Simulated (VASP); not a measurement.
## Sc15VN16: relaxation of cell and atoms with PBEsol

Sc15VN16:

```xyz
32
Lattice="-4.4402 4.4402 -4.4402 4.4402 4.4402 4.4402 4.4402 -4.4402 -4.4402" Properties=species:S:1:pos:R:3 pbc="T T T"
Sc    6.6604    2.2128   -0.0073
Sc    4.4475   -2.2128   -2.2201
Sc    4.4329    4.4402    0.0073
Sc    2.2201    2.2274   -4.4475
Sc    2.2201    0.0000   -2.2201
Sc    4.4475    2.2128   -2.2201
Sc    4.4475    0.0000   -0.0073
Sc    2.2201    6.6531    0.0073
Sc   -0.0073    2.2128   -2.2201
Sc    2.2201    4.4402   -2.2201
Sc    4.4329    4.4402    4.4329
Sc    2.2201    2.2274    0.0073
Sc    4.4329    2.2274    2.2201
Sc   -2.2201    4.4402   -2.2201
Sc    0.0073    4.4402    0.0073
V     2.2201    4.4402    2.2201
N     4.5358    0.0000   -2.2201
N     6.6604    0.0000   -0.0956
N     2.2201    2.2201   -2.2201
N     0.0000    0.0000   -6.6604
N     4.4402    2.2201    0.0000
N     2.2201    0.0000   -4.4402
N     2.2201   -2.2201   -2.2201
N     0.0000    4.4402   -2.2201
N     2.2201    4.4402    0.0956
N     0.0000    2.2201   -4.4402
N     2.2201    2.3157    2.2201
N     4.3447    4.4402    2.2201
N     2.2201    0.0000    0.0000
N     0.0000    6.6604    0.0000
N     2.2201    6.5648    2.2201
N     0.0000    2.2201    0.0000
```

The cell was built by a generator and needn't be a form met in nature.

```json
{
 "Program": "VASP 6.6.1",
 "Task": "relaxation of cell and atoms",
 "Functional": "PBEsol",
 "Potentials or basis": "VASP PAW PBE potentials, release 64 (Sc_sv, V_sv, N)",
 "Cutoff": "600 eV",
 "k mesh": "6 × 6 × 6",
 "Occupations": "methfessel-paxton, width 0.1 eV",
 "Spin": "no spin polarisation",
 "Further INCAR settings": "LREAL = Auto; ALGO = Normal; EDIFF = 1e-07; IBRION = 2; EDIFFG = -0.005; NSW = 90; ISIF = 3"
}
```

```json
{
  "Pressure after relaxing": "-0.1 GPa",
  "Largest force after relaxing": "0.005 eV/Å",
  "Band gap on the k mesh": "none (metal or under the smearing width)"
}
```

Forces in eV/Å, atoms in the order of the input:
```
Sc   0.000 -0.003 -0.003
Sc   0.003  0.003  0.000
Sc  -0.003  0.000  0.003
Sc   0.000  0.003 -0.003
Sc   0.000  0.000  0.000
Sc   0.003 -0.003  0.000
Sc   0.003  0.000 -0.003
Sc   0.000 -0.003  0.003
Sc  -0.003 -0.003  0.000
Sc   0.000  0.000  0.000
Sc  -0.003  0.000 -0.003
Sc   0.000  0.003  0.003
Sc  -0.003  0.003  0.000
Sc   0.000  0.000  0.000
Sc   0.003  0.000  0.003
V    0.000  0.000  0.000
N   -0.003  0.000  0.000
N    0.000  0.000  0.003
N    0.000  0.000  0.000
N    0.000  0.000  0.000
N    0.000  0.000  0.000
N    0.000  0.000  0.000
N    0.000  0.000  0.000
N    0.000  0.000  0.000
N    0.000  0.000 -0.003
N    0.000  0.000  0.000
N    0.000 -0.003  0.000
N    0.003  0.000  0.000
N    0.000  0.000  0.000
N    0.000  0.000  0.000
N    0.000  0.003  0.000
N    0.000  0.000  0.000
```

Final structure:
```
Sc V N
1.0
    -4.44024    4.44024   -4.44024
     4.44024    4.44024    4.44024
     4.44024   -4.44024   -4.44024
Sc V N
15 1 16
Direct
  0.25000 0.99918 0.75082
  0.00082 0.25165 0.75082
  0.49918 0.99918 0.49835
  0.75165 0.50082 0.75082
  0.25000 0.25000 0.50000
  0.49918 0.75000 0.75082
  0.00082 0.50082 0.50165
  0.74835 0.99918 0.24918
  0.49918 0.24835 0.24918
  0.75000 0.75000 0.50000
  0.00082 0.99918 0.00000
  0.25000 0.50082 0.24918
  0.00082 0.75000 0.24918
  0.75000 0.25000 0.00000
  0.49918 0.50082 0.00000
  0.25000 0.75000 0.00000
  0.25000 0.51076 0.76076
  0.01076 0.75000 0.76076
  0.50000 0.50000 0.50000
  0.75000 0.00000 0.75000
  0.25000 0.75000 0.50000
  0.50000 0.25000 0.75000
  0.00000 0.00000 0.50000
  0.75000 0.50000 0.25000
  0.48924 0.75000 0.23924
  0.75000 0.25000 0.50000
  0.01076 0.51076 0.00000
  0.25000 0.98924 0.23924
  0.00000 0.25000 0.25000
  0.75000 0.75000 0.00000
  0.48924 0.98924 0.00000
  0.25000 0.25000 0.00000
```

Levels at points of the mesh, in eV from the Fermi level:
```csv
k point,band 127,band 128,band 129,band 130,band 131,band 132
"(0.00, 0.00, 0.00)",-0.96,-0.96,-0.61,-0.61,-0.61,0.78
"(0.50, 0.00, 0.00)",-1.75,-1.64,0.20,0.29,0.33,0.98
"(0.50, 0.50, 0.50)",-1.41,-1.41,-0.18,-0.18,-0.18,0.36
```

It took 7 min on 8 MPI ranks on AMD EPYC 9R45 96-Core Processor (Zen 5) (shared host), peak memory 1 GiB a rank.

Caveat: the relaxation stopped at its first step, so nothing moved; the PAW data sets were made with another functional, which shifts forces and pressure a little; the run has no spin polarisation. With open d or f shells a metallic result of PBEsol can be an artefact of self-interaction; +U or a hybrid may open a gap.
